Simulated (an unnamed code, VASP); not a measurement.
# W2N: VASP beside the unnamed code

Wanted: the spread between two codes on one cell, functional and k mesh. The cell is taken from a series of runs on this material, whose earlier steps may have relaxed, scaled, displaced or heated it; both programs get it as it stands.

Main program and level: unnamed code; plane waves, with VASP 6.6.1 beside it; PBEsol.

## (1) Starting point

The cell holds 6 atoms: 2 N and 4 W. Its edges and angles: a = 2.757 Å, b = 4.797 Å, c = 29.746 Å, α = 90.0°, β = 90.0°, γ = 90.0°. It derives from W2N. Vacuum lies along c.

Coordinates:

```
N W
1.0
     2.75692    0.00000    0.00000
     0.00000    4.79731    0.00000
     0.00000    0.00000   29.74604
N W
2 4
Cartesian
  0.0000 0.1088 9.9900
  1.3785 2.2899 10.0100
  0.0000 1.5844 11.4958
  1.3785 3.9993 11.3502
  1.3785 0.8142 8.5042
  0.0000 3.1966 8.6498
```

## (2) VASP: zone-centre phonons, PBEsol

Second derivatives magnify differences that forces hide, and they need a tight electronic threshold.

Lines of VASP's logs that name or quote its potential files are left out.

The input, INCAR:

```
SYSTEM = W2N
PREC = Accurate
ENCUT = 600
EDIFF = 1E-08
NELM = 120
ISMEAR = 1
SIGMA = 0.2
LREAL = .FALSE.
ALGO = Normal
GGA = PS
NBANDS = 23
LASPH = .TRUE.
LORBIT = 11
LWAVE = .FALSE.
LCHARG = .FALSE.
ISIF = 2
IBRION = 8
GGA_COMPAT = .FALSE.
NELMDL = -8
KPAR = 2
```

The input, POSCAR:

```
W2N
1.0
    2.7569194852      0.0000000000      0.0000000000
    0.0000000000      4.7973065653      0.0000000000
    0.0000000000      0.0000000000     29.7460442184
N W
2 4
Direct
    0.0000000000      0.0226748446      0.3358412968
    0.5000000000      0.4773251554      0.3365170126
    0.0000000000      0.3302759675      0.3864640348
    0.5000000000      0.8336607026      0.3815700913
    0.5000000000      0.1697240325      0.2858942746
    0.0000000000      0.6663392974      0.2907882181
```

The input, KPOINTS:

```
Automatic mesh
0
Gamma
14 8 1
0 0 0
```

PAW data sets: N and W (PBE family, release 64).

Run with:

```console
mpirun -np 2 vasp_std
```

Numbers of over 12 decimals in the logs are rounded to 6 here.

Output:

```text
[banner, memory and clock lines left out]
running    2 mpi-ranks, on    1 nodes
 distrk:  each k-point on    1 cores,    2 groups
 distr:  one band on    1 cores,    1 groups

 POSCAR found type information on POSCAR N W
 POSCAR found :  2 types and       6 ions
|                                                                             |
|               ----> ADVICE to this user running VASP <----                  |
|                                                                             |
|     You enforced a specific xc type in the INCAR file but a different       |
|     [... a line on the potential file left out ...]
|     I HOPE YOU KNOW WHAT YOU ARE DOING!                                     |
|                                                                             |

 LDA part: xc-table for (Slater+PW92), standard interpolation
 POSCAR, INCAR and KPOINTS ok, starting setup
 FFT: planning ... GRIDC
 FFT: planning ... GRID_SOFT
 FFT: planning ... GRID
 WAVECAR not read
 entering main loop
       N       E                     dE             d eps       ncg     rms          rms(c)
DAV:   1     0.280374124819E+03    0.28037E+03   -0.12414E+04  1840   0.122E+03
DAV:   2    -0.238492967724E+02   -0.30422E+03   -0.29100E+03  2906   0.246E+02
DAV:   3    -0.713749219714E+02   -0.47526E+02   -0.46650E+02  2303   0.114E+02
DAV:   4    -0.741003294044E+02   -0.27254E+01   -0.26973E+01  2861   0.297E+01
DAV:   5    -0.741651766766E+02   -0.64847E-01   -0.64658E-01  2597   0.404E+00
DAV:   6    -0.741681130843E+02   -0.29364E-02   -0.29347E-02  2955   0.793E-01
DAV:   7    -0.741682361493E+02   -0.12307E-03   -0.12302E-03  2635   0.135E-01
DAV:   8    -0.741682419889E+02   -0.58396E-05   -0.58382E-05  2907   0.280E-02    0.502E+01
DAV:   9    -0.682309033892E+02    0.59373E+01   -0.37251E+01  2839   0.324E+01    0.207E+01
DAV:  10    -0.676639015352E+02    0.56700E+00   -0.82402E+00  2766   0.165E+01    0.109E+01
DAV:  11    -0.676299898549E+02    0.33912E-01   -0.65322E+00  2992   0.121E+01    0.453E+00
DAV:  12    -0.672274869296E+02    0.40250E+00   -0.19349E+00  2940   0.717E+00    0.514E-01
DAV:  13    -0.672297909745E+02   -0.23040E-02   -0.88403E-02  2512   0.174E+00    0.453E-01
DAV:  14    -0.672278604469E+02    0.19305E-02   -0.10728E-02  2742   0.592E-01    0.207E-01
[...]
DAV:  25    -0.672281940879E+02   -0.76334E-05   -0.22386E-07  1994   0.110E-03    0.210E-04
DAV:  26    -0.672281959732E+02   -0.18853E-05   -0.38262E-08  1899   0.569E-04    0.170E-04
DAV:  27    -0.672281967771E+02   -0.80393E-06   -0.73554E-09  1756   0.240E-04    0.950E-05
DAV:  28    -0.672281973041E+02   -0.52701E-06   -0.88384E-09  1787   0.299E-04    0.604E-05
DAV:  29    -0.672281974057E+02   -0.10161E-06   -0.90243E-10  1655   0.159E-04    0.636E-05
DAV:  30    -0.672281974471E+02   -0.41329E-07   -0.24340E-10  1655   0.826E-05    0.257E-05
DAV:  31    -0.672281974725E+02   -0.25422E-07   -0.58425E-12  1627   0.691E-05    0.199E-05
DAV:  32    -0.672281974790E+02   -0.65165E-08    0.17626E-10  1627   0.386E-05
   1 F= -.67228197E+02 E0= -.67230178E+02  d E =0.594138E-02
 Linear response reoptimize wavefunctions to high precision
DAV:   1    -0.672281974822E+02   -0.31932E-08    0.22868E-10  1648   0.214E-05
DAV:   2    -0.672281974822E+02   -0.52751E-10    0.24331E-10  1634   0.999E-06
 Linear response DOF=           9
 Linear response progress:
  Degree of freedom:   1/  9
       N       E                     dE             d eps       ncg     rms          rms(c)
RMM:   1    -0.225146470645E+00   -0.22515E+00    0.18475E-01  6159   0.272E+00
RMM:   2    -0.223962273567E+00    0.11842E-02   -0.16282E-02  4394   0.636E-01    0.266E-01
RMM:   3    -0.225115880889E+00   -0.11536E-02   -0.24987E-03  4760   0.211E-01    0.148E-01
RMM:   4    -0.226421459135E+00   -0.13056E-02   -0.74018E-04  4345   0.139E-01    0.247E-02
RMM:   5    -0.226363042461E+00    0.58417E-04   -0.91218E-05  5202   0.403E-02    0.940E-03
[...]
RMM:   4    -0.107721436628E+00    0.26212E-03   -0.56966E-04  4389   0.117E-01    0.185E-02
RMM:   5    -0.107779696482E+00   -0.58260E-04   -0.14115E-04  5390   0.282E-02    0.144E-02
RMM:   6    -0.107777973357E+00    0.17231E-05   -0.15305E-05  4972   0.147E-02    0.583E-03
RMM:   7    -0.107787119669E+00   -0.91463E-05   -0.26471E-06  4985   0.572E-03    0.168E-03
RMM:   8    -0.107787220760E+00   -0.10109E-06   -0.45299E-07  5295   0.203E-03    0.991E-04
RMM:   9    -0.107786794578E+00    0.42618E-06    0.21739E-07  5197   0.849E-04    0.436E-04
RMM:  10    -0.107786566182E+00    0.22840E-06   -0.15090E-07  5565   0.369E-04    0.933E-05
RMM:  11    -0.107786635212E+00   -0.69030E-07   -0.30729E-07  5653   0.173E-04    0.299E-05
RMM:  12    -0.107786648605E+00   -0.13393E-07   -0.64470E-08  5804   0.116E-04    0.179E-05
RMM:  13    -0.107786655843E+00   -0.72377E-08   -0.66517E-09  5761   0.956E-05    0.572E-06
 first order change of Fermi-energy  -0.95300E-03
 force on displaced ion       3 direction 1 :  -8.739   0.006   0.016
 Linear response progress:
  Degree of freedom:   5/  9
       N       E                     dE             d eps       ncg     rms          rms(c)
RMM:   1    -0.136427215343E+00   -0.13643E+00   -0.11551E-01  3753   0.181E+00
RMM:   2    -0.129890471266E+00    0.65367E-02   -0.79632E-03  2927   0.530E-01    0.237E-01
[...]
RMM:   9    -0.136242992412E+00    0.98544E-06   -0.13008E-06  3569   0.390E-03    0.188E-03
RMM:  10    -0.136240958753E+00    0.20337E-05   -0.11172E-06  3565   0.204E-03    0.594E-04
RMM:  11    -0.136240035632E+00    0.92312E-06   -0.12080E-06  3681   0.823E-04    0.253E-04
RMM:  12    -0.136239379561E+00    0.65607E-06   -0.64719E-09  3621   0.374E-04    0.104E-04
RMM:  13    -0.136239304452E+00    0.75110E-07   -0.17301E-07  3878   0.229E-04    0.661E-05
RMM:  14    -0.136239465185E+00   -0.16073E-06   -0.72642E-08  3563   0.200E-04    0.401E-05
RMM:  15    -0.136239605190E+00   -0.14000E-06   -0.71144E-08  3782   0.145E-04    0.203E-05
RMM:  16    -0.136239735848E+00   -0.13066E-06   -0.59590E-08  3692   0.142E-04    0.117E-05
RMM:  17    -0.136239817266E+00   -0.81418E-07   -0.76168E-08  3821   0.121E-04    0.651E-06
RMM:  18    -0.136239860757E+00   -0.43490E-07   -0.38691E-08  3844   0.110E-04    0.402E-06
RMM:  19    -0.136239870071E+00   -0.93147E-08   -0.57807E-08  4002   0.100E-04    0.240E-06
 first order change of Fermi-energy  -0.24069E+00
 force on displaced ion       3 direction 3 :   0.000  -2.839 -19.067
 Linear response progress:
  Degree of freedom:   7/  9
       N       E                     dE             d eps       ncg     rms          rms(c)
RMM:   1    -0.113046679675E+00   -0.11305E+00   -0.10556E-01  4754   0.175E+00
RMM:   2    -0.109191159157E+00    0.38555E-02   -0.73922E-03  4186   0.437E-01    0.214E-01
RMM:   3    -0.108591390954E+00    0.59977E-03   -0.16844E-03  4815   0.141E-01    0.127E-01
RMM:   4    -0.108364223817E+00    0.22717E-03   -0.57160E-04  4391   0.119E-01    0.181E-02
RMM:   5    -0.108420768664E+00   -0.56545E-04   -0.12667E-04  5321   0.262E-02    0.101E-02
RMM:   6    -0.108425839311E+00   -0.50706E-05   -0.14828E-05  5043   0.120E-02    0.634E-03
RMM:   7    -0.108432701393E+00   -0.68621E-05   -0.86756E-07  4867   0.584E-03    0.224E-03
RMM:   8    -0.108433722611E+00   -0.10212E-05   -0.66204E-07  5100   0.235E-03    0.966E-04
RMM:   9    -0.108433437861E+00    0.28475E-06   -0.27463E-07  5481   0.993E-04    0.540E-04
RMM:  10    -0.108433279080E+00    0.15878E-06    0.11038E-07  5231   0.539E-04    0.130E-04
RMM:  11    -0.108433285356E+00   -0.62757E-08    0.46482E-07  5655   0.252E-04    0.714E-05
RMM:  12    -0.108433307400E+00   -0.22044E-07    0.15124E-07  5521   0.155E-04    0.200E-05
RMM:  13    -0.108433327244E+00   -0.19845E-07    0.39915E-08  5889   0.114E-04    0.729E-06
RMM:  14    -0.108433333941E+00   -0.66965E-08    0.60133E-08  6003   0.101E-04    0.326E-06
 first order change of Fermi-energy   0.33051E-03
 force on displaced ion       4 direction 1 :  -8.929   0.006   0.007
 Linear response progress:
  Degree of freedom:   8/  9
       N       E                     dE             d eps       ncg     rms          rms(c)
RMM:   1    -0.138834092085E+00   -0.13883E+00   -0.12265E-01  3812   0.186E+00
RMM:   2    -0.130941553454E+00    0.78925E-02   -0.85303E-03  2940   0.555E-01    0.240E-01
RMM:   3    -0.130687357328E+00    0.25420E-03   -0.17254E-03  3392   0.157E-01    0.142E-01
RMM:   4    -0.131874966031E+00   -0.11876E-02   -0.22982E-03  3532   0.182E-01    0.163E-01
RMM:   5    -0.130823688064E+00    0.10513E-02   -0.10242E-03  3299   0.129E-01    0.287E-02
RMM:   6    -0.130855512917E+00   -0.31825E-04   -0.17460E-04  3568   0.449E-02    0.166E-02
RMM:   7    -0.130856912733E+00   -0.13998E-05   -0.17933E-05  3353   0.187E-02    0.633E-03
RMM:   8    -0.130854774270E+00    0.21385E-05   -0.48768E-06  3513   0.660E-03    0.284E-03
RMM:   9    -0.130855494976E+00   -0.72071E-06    0.17547E-06  3525   0.318E-03    0.143E-03
RMM:  10    -0.130855687225E+00   -0.19225E-06    0.50234E-07  3473   0.153E-03    0.338E-04
RMM:  11    -0.130855503103E+00    0.18412E-06   -0.38445E-07  3812   0.533E-04    0.139E-04
RMM:  12    -0.130855473827E+00    0.29277E-07   -0.24200E-07  3770   0.255E-04    0.558E-05
RMM:  13    -0.130855427329E+00    0.46498E-07   -0.20445E-08  3912   0.152E-04    0.302E-05
RMM:  14    -0.130855434754E+00   -0.74254E-08   -0.17620E-07  3911   0.127E-04    0.102E-05
RMM:  15    -0.130855433930E+00    0.82388E-09   -0.82144E-08  3884   0.117E-04    0.663E-06
 first order change of Fermi-energy  -0.14581E+00
 force on displaced ion       4 direction 2 :   0.000 -17.156   0.939
 Linear response progress:
  Degree of freedom:   9/  9
       N       E                     dE             d eps       ncg     rms          rms(c)
RMM:   1    -0.139781722761E+00   -0.13978E+00   -0.98079E-02  3409   0.173E+00
RMM:   2    -0.135038714249E+00    0.47430E-02   -0.77695E-03  2918   0.492E-01    0.516E-01
RMM:   3    -0.135148695498E+00   -0.10998E-03   -0.33276E-03  3460   0.207E-01    0.363E-01
RMM:   4    -0.138707528097E+00   -0.35588E-02   -0.12989E-02  4132   0.399E-01    0.333E-01
RMM:   5    -0.135544946413E+00    0.31626E-02   -0.81370E-03  3846   0.312E-01    0.144E-01
RMM:   6    -0.134737302708E+00    0.80764E-03   -0.12217E-03  3051   0.143E-01    0.152E-02
RMM:   7    -0.134774917684E+00   -0.37615E-04   -0.11922E-04  3449   0.380E-02    0.661E-03
RMM:   8    -0.134773975868E+00    0.94182E-06    0.12492E-06  3430   0.118E-02    0.445E-03
RMM:   9    -0.134772222646E+00    0.17532E-05    0.41336E-07  3563   0.496E-03    0.312E-03
RMM:  10    -0.134772552232E+00   -0.32959E-06    0.32359E-07  3535   0.252E-03    0.110E-03
RMM:  11    -0.134772810840E+00   -0.25861E-06    0.65469E-07  3859   0.144E-03    0.419E-04
RMM:  12    -0.134772682071E+00    0.12877E-06   -0.14436E-07  3419   0.689E-04    0.140E-04
RMM:  13    -0.134772916760E+00   -0.23469E-06    0.12932E-07  3838   0.284E-04    0.489E-05
RMM:  14    -0.134773123020E+00   -0.20626E-06    0.30824E-08  3849   0.167E-04    0.254E-05
RMM:  15    -0.134773315151E+00   -0.19213E-06   -0.39062E-08  3718   0.151E-04    0.170E-05
RMM:  16    -0.134773536383E+00   -0.22123E-06    0.29035E-08  3713   0.161E-04    0.180E-05
RMM:  17    -0.134773612005E+00   -0.75622E-07    0.89780E-08  3799   0.136E-04    0.667E-06
RMM:  18    -0.134773644066E+00   -0.32061E-07    0.95336E-08  4010   0.121E-04    0.465E-06
RMM:  19    -0.134773678814E+00   -0.34747E-07    0.60998E-08  3831   0.123E-04    0.265E-06
RMM:  20    -0.134773686089E+00   -0.72752E-08    0.10504E-07  4066   0.114E-04    0.183E-06
RMM:  21    -0.134773690859E+00   -0.47702E-08    0.71697E-08  3851   0.114E-04    0.151E-06
 first order change of Fermi-energy   0.94248E-01
 force on displaced ion       4 direction 3 :   0.000   0.985 -14.364
 Linear response finished
```

(Part 1 of 3 ends here.)

[Lines on the potential files, build, host, timing and source positions are cut from VASP's logs without a mark.]

[Logs are printed without paths, hosts, clocks, repeated set-up lines and the standing remarks that a program may print on its own settings, such as how far it seeks lower states.]

[Hosts, paths, dates, database ids (printed as entryN), source tags and the programs' standing remarks are cut or masked in the printed files.]

[VASP runs that did not converge can be left out without a line of their own.]
